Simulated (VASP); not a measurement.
The input files of a VASP run:

KPOINTS:
```
Automatic mesh
0
Gamma
13 13 10
0 0 0
```

INCAR:
```
SYSTEM = AlB2
PREC = Accurate; ENCUT = 520; LREAL = .FALSE.
LASPH = .TRUE.
EDIFF = 1E-7; NELM = 100; ALGO = Normal
ISMEAR = -5
GGA = 91
ISIF = 2
LWAVE = .FALSE.; LCHARG = .TRUE.; LORBIT = 11
NEDOS = 601
LEFG = .TRUE.
```

POSCAR:
```
AlB2
3.006330
  0.5000001468  -0.8660255038   0.0000000000
  0.5000001468   0.8660255038   0.0000000000
  0.0000000000   0.0000000000   1.0970934139
Al B
1 2
Direct
  1.0000000000   0.0000000000   0.0000000000
  0.3333330000   0.6666670000   0.5000000000
  0.6666670000   0.3333330000   0.5000000000
```

POTCAR, in this order: Al B (PBE.64 set). Program: vasp_std.

Problem. Translate this PW91 calculation to Quantum ESPRESSO's pw.x.

Solution. One equivalent input (not run):
```
&CONTROL
  calculation = 'scf'
  pseudo_dir = './pseudo'
  outdir = './out'
  tprnfor = .true.
  tstress = .true.
/
&SYSTEM
  ibrav = 0
  nat = 3
  ntyp = 2
  ecutwfc = 76
  occupations = 'tetrahedra'
  input_dft = 'pw91'
/
&ELECTRONS
  conv_thr = 7.3e-09
  electron_maxstep = 100
/
ATOMIC_SPECIES
  Al 26.982 Al.upf
  B 10.810 B.upf
CELL_PARAMETERS angstrom
     1.5031654   -2.6035585   -0.0000000
     1.5031654    2.6035585   -0.0000000
    -0.0000000   -0.0000000    3.2982248
ATOMIC_POSITIONS crystal
  Al   1.0000000  0.0000000  0.0000000
  B    0.3333330  0.6666670  0.5000000
  B    0.6666670  0.3333330  0.5000000
K_POINTS automatic
  13 13 10 0 0 0
```
The two are equivalent in intent, not identical: the potentials are each code's own (VASP's PAW set, PseudoDojo norm-conserving files in pw.x), so ENCUT and ecutwfc are chosen apart and not converted; conv_thr bounds pw.x's estimated SCF error, while EDIFF bounds the energy change between steps; the field gradients of LEFG aren't asked of the other code.

The compound is AlB2 in the AlB2 type structure. It was relaxed first.
